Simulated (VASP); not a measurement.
Here is a VASP 6.6.1 calculation.

Contents of INCAR:

```
SYSTEM = Ga2AsN
PREC     = Accurate       ! precision mode
ENCUT    = 520            ! plane-wave cutoff, eV
EDIFF    = 1E-6           ! SCF threshold, eV
ISMEAR   = 0              ! smearing method
SIGMA    = 0.02           ! smearing width, eV
LREAL    = .FALSE.        ! projectors in reciprocal space
LASPH    = .TRUE.         ! aspherical terms in the spheres
NELM     = 100            ! most SCF steps
ALGO     = Fast           ! electronic algorithm
ISIF     = 2              ! what is computed and relaxed
LWAVE    = .FALSE.        ! write WAVECAR
LCHARG   = .FALSE.        ! write CHGCAR
GGA      = PS             ! functional
```

The input KPOINTS:

```
regular mesh
0
G
  8 8 8
  0 0 0
```

POSCAR

```
Ga2AsN
1.0
    0.0000000000     -2.5642958300     -2.5642958300
   -2.5642958300      0.0000000000     -2.5642958300
    2.5642958300      2.5642958300     -5.1285916600
Ga N As
2 1 1
Direct
    0.5000000000      0.5000000000      0.5000000000
    0.0000000000      0.0000000000      0.0000000000
    0.8750000000      0.8750000000      0.3750000000
    0.3750000000      0.3750000000      0.8750000000
```

Contents of KPOINTS_OPT:

```
path GLB1,BZGX,QFP1Z,LP
10
line-mode
reciprocal
 0.0000000000  0.0000000000  0.0000000000  G
 0.0000000000 -0.5000000000  0.0000000000  L

 0.0000000000 -0.5000000000  0.0000000000  L
 0.3750000000 -0.3125000000  0.1875000000  B1

 0.3125000000 -0.3125000000  0.5000000000  B
 0.0000000000  0.0000000000  0.5000000000  Z

 0.0000000000  0.0000000000  0.5000000000  Z
 0.0000000000  0.0000000000  0.0000000000  G

 0.0000000000  0.0000000000  0.0000000000  G
 0.3437500000 -0.3437500000  0.0000000000  X

 0.3437500000 -0.3125000000  0.3437500000  Q
 0.5000000000  0.0000000000  0.5000000000  F

 0.5000000000  0.0000000000  0.5000000000  F
 0.4687500000  0.0000000000  0.6562500000  P1

 0.4687500000  0.0000000000  0.6562500000  P1
 0.0000000000  0.0000000000  0.5000000000  Z

 0.0000000000 -0.5000000000  0.0000000000  L
 0.0000000000 -0.4687500000  0.3437500000  P
```

Potentials or basis: VASP PAW PBE potentials, release 64 (Ga_d, N, As).

Launch:

```console
$ cat potpaw_PBE.64/Ga_d/POTCAR potpaw_PBE.64/N/POTCAR potpaw_PBE.64/As/POTCAR > POTCAR
$ mpirun -np 1 vasp_std > vasp.out
```

Q: Predict the pressure.

A: 4.6 GPa.

Q: What does it give for the largest force?

A: 4.293 eV/Å.

Q: Predict the band gap along the path.

A: None (metal or under the smearing width).

Levels at the corners of the path, in eV from the Fermi level:
| point | band 16 | band 17 | band 18 | band 19 | band 20 | band 21 |
| --- | --- | --- | --- | --- | --- | --- |
| Γ | -0.40 | -0.14 | 0.00 | 0.00 | 3.05 | 5.00 |
| L | -3.06 | -2.32 | -1.91 | 2.57 | 3.19 | 3.98 |
| L | -3.06 | -2.32 | -1.91 | 2.57 | 3.19 | 3.98 |
| B1 | -3.34 | -2.17 | -2.13 | 2.43 | 3.84 | 4.53 |
| B | -3.34 | -2.17 | -2.13 | 2.43 | 3.84 | 4.53 |
| Z | -1.02 | -0.34 | -0.34 | 1.68 | 3.06 | 4.90 |
| Z | -1.02 | -0.34 | -0.34 | 1.68 | 3.06 | 4.90 |
| Γ | -0.40 | -0.14 | 0.00 | 0.00 | 3.05 | 5.00 |
| Γ | -0.40 | -0.14 | 0.00 | 0.00 | 3.05 | 5.00 |
| X | -3.33 | -2.36 | -2.05 | 2.49 | 4.21 | 4.38 |
| Q | -3.33 | -2.36 | -2.05 | 2.49 | 4.21 | 4.38 |
| F | -2.71 | -1.21 | -1.20 | 0.95 | 2.26 | 3.12 |
| F | -2.71 | -1.21 | -1.20 | 0.95 | 2.26 | 3.12 |
| P1 | -2.73 | -1.86 | -1.34 | 1.45 | 2.47 | 3.44 |
| P1 | -2.73 | -1.86 | -1.34 | 1.45 | 2.47 | 3.44 |
| Z | -1.02 | -0.34 | -0.34 | 1.68 | 3.06 | 4.90 |
| L | -3.06 | -2.32 | -1.91 | 2.57 | 3.19 | 3.98 |
| P | -2.73 | -1.86 | -1.34 | 1.45 | 2.47 | 3.44 |

Caveat: the PAW data sets were made with another functional, which shifts forces and pressure a little.

Run time: the PBEsol band structure behind this (4 atoms in its input) needed 2.8 min (wall time) on one MPI rank of Intel Xeon Platinum 8488C (Sapphire Rapids). The host was shared with other jobs, which can slow a run.
